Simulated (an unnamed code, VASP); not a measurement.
**Y2PbF2: VASP beside the unnamed code**

```
CELL_PARAMETERS angstrom
4.68418 0.00000 0.00000
0.00000 4.68418 0.00000
0.00000 0.00000 4.61362
ATOMIC_POSITIONS crystal
Y 0.50000 0.00000 0.50000
Y 0.00000 0.50000 0.50000
Pb 0.00000 0.00000 0.00000
F 0.50000 0.50000 0.73509
F 0.50000 0.50000 0.26491
```

Change from the starting cell: species swapped into the BaP2Pd2 type (P4/mmm, No. 123).

Alike in both runs: functional PBE; k mesh 8 × 8 × 8; occupations gaussian, width 0.1 eV; no spin polarisation.

The unnamed code relaxed the structure, and its values are those at the end. VASP's run is a single point on that final structure, the one shown.

|  | VASP | unnamed code |
| --- | --- | --- |
| version | VASP 6.6.1 | unnamed code |
| potentials or method | VASP PAW PBE potentials, release 64 (Y_sv, Pb_d, F) | scalar-relativistic, plane waves, PAW |
| plane-wave cutoff (eV) | 520 | 420 |
| valence electrons in the cell | 50 | 50 |

The unnamed code gave:

| Property | Result |
| --- | --- |
| gap on the k mesh at the Fermi level (eV) | none |
| pressure (GPa) | 0.0 |

Task: What did VASP give for the same quantities?

Result: gap on the k mesh at the Fermi level (eV): none; pressure (GPa): -0.1.

A gap of «none» marks a metal or a gap that the smearing closes.

The runs have no spin-orbit coupling, so splittings on Pb are missing.

Cost of the runs:

|  | VASP | unnamed code |
| --- | --- | --- |
| wall time | not given | 36 s |
| run on | 1 core | 1 thread |
| processor | Intel Xeon 6975P-C (Granite Rapids) | Intel Xeon 6975P-C (Granite Rapids) |
| launch command | `mpirun -np 1 vasp_std > vasp.out` | `dft run input.yaml --threads 1 --pin off --max-ram 2048MiB --backend cpu --events-out ev --progress --plain --runs-dir out` |

Each time is that of a single run on a shared host, so it is rough. The unnamed code's time covers its whole relaxation, of 5 steps. The unnamed code was a development build.
